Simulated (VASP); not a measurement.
All values below come from PBE GGA, VASP's PBE PAW potentials (set 64) (plane waves; VASP).

The input files of a VASP run:

### INCAR
```
ALGO = Normal
EDIFF = 1E-7
ENCUT = 480
GGA = PE
ISIF = 2
ISMEAR = 0
LASPH = .TRUE.
LCHARG = .FALSE.
LMAXMIX = 4
LREAL = .FALSE.
LWAVE = .FALSE.
NELM = 100
PREC = Accurate
SIGMA = 0.05
SYSTEM = Mg2Ge
```

POSCAR:
```
Mg2Ge
1.0
 -0.0320349672   3.2034967181   3.2034967181
  3.2034967181  -0.0320349672   3.2034967181
  3.1714617509   3.1714617509   0.0000000000
Mg Ge
2 1
Cartesian
  1.5857308754   1.5857308754   1.6017483590
  4.7571926263   4.7571926263   4.8052450771
 -0.0320349672   3.2034967181   3.2034967181
```

**KPOINTS**
```
Automatic mesh
0
Gamma
6 6 6
0 0 0
```

POTCAR, in this order: Mg Ge_d (PBE.64 set). Program: vasp_std.

The run wrote:

OSZICAR:
```
       N       E                     dE             d eps       ncg     rms          rms(c)
DAV:   1     0.778627873062E+02    0.77863E+02   -0.87072E+03  1236   0.220E+03
DAV:   2     0.103970807045E+01   -0.76823E+02   -0.74624E+02  1226   0.405E+02
DAV:   3    -0.854074923020E+01   -0.95805E+01   -0.94796E+01  1521   0.977E+01
DAV:   4    -0.881554407201E+01   -0.27479E+00   -0.27472E+00  1376   0.177E+01
DAV:   5    -0.882179231612E+01   -0.62482E-02   -0.62480E-02  1534   0.288E+00    0.325E+00
DAV:   6    -0.841440015631E+01    0.40739E+00   -0.58047E-01  1496   0.431E+00    0.171E+00
DAV:   7    -0.833138249046E+01    0.83018E-01   -0.29517E-01  1461   0.380E+00    0.540E-01
DAV:   8    -0.833227349522E+01   -0.89100E-03   -0.18535E-02  1481   0.233E+00    0.126E-01
DAV:   9    -0.833219026845E+01    0.83227E-04   -0.15031E-03  1506   0.713E-01    0.311E-02
DAV:  10    -0.833220394932E+01   -0.13681E-04   -0.13097E-04  1306   0.103E-01    0.116E-02
DAV:  11    -0.833221049836E+01   -0.65490E-05   -0.20609E-05  1361   0.595E-02    0.544E-03
DAV:  12    -0.833221027352E+01    0.22483E-06   -0.46591E-06  1461   0.239E-02    0.112E-03
DAV:  13    -0.833221014571E+01    0.12781E-06   -0.25177E-07  1297   0.399E-03    0.595E-04
DAV:  14    -0.833221004709E+01    0.98621E-07   -0.15506E-08   783   0.140E-03
   1 F= -.83322100E+01 E0= -.83321060E+01  d E =-.208175E-03
```

### OUTCAR
```
------------------------ aborting loop because EDIFF is reached ----------------------------------------
  FORCE on cell =-STRESS in cart. coord.  units (eV):
  Direction    XX          YY          ZZ          XY          YZ          ZX
  --------------------------------------------------------------------------------------
  Total        0.0454728      0.0454728      0.0389804      0.3526360      0.0000000      0.0000000
  in kB        1.1081615      1.1081615      0.9499427      8.5936542      0.0000000      0.0000000
  external PRESSURE =       1.0554219 kB  Pullay stress =       0.0000000 kB
  volume of cell :       65.74
      direct lattice vectors                 reciprocal lattice vectors
    -0.032034967  3.203496718  3.203496718    -0.154534107  0.154534107  0.156079448
     3.203496718 -0.032034967  3.203496718     0.154534107 -0.154534107  0.156079448
     3.171461751  3.171461751  0.000000000     0.157656008  0.157656008 -0.156079448
  FREE ENERGIE OF THE ION-ELECTRON SYSTEM (eV)
  ---------------------------------------------------
  free  energy   TOTEN  =        -8.3322100471 eV

  energy  without entropy=       -8.3320018721  energy(sigma->0) =       -8.33210596
```
(Selected blocks of OUTCAR.)

The compound is Mg2Ge in the antifluorite structure. This cell was strained or had an atom moved on purpose.
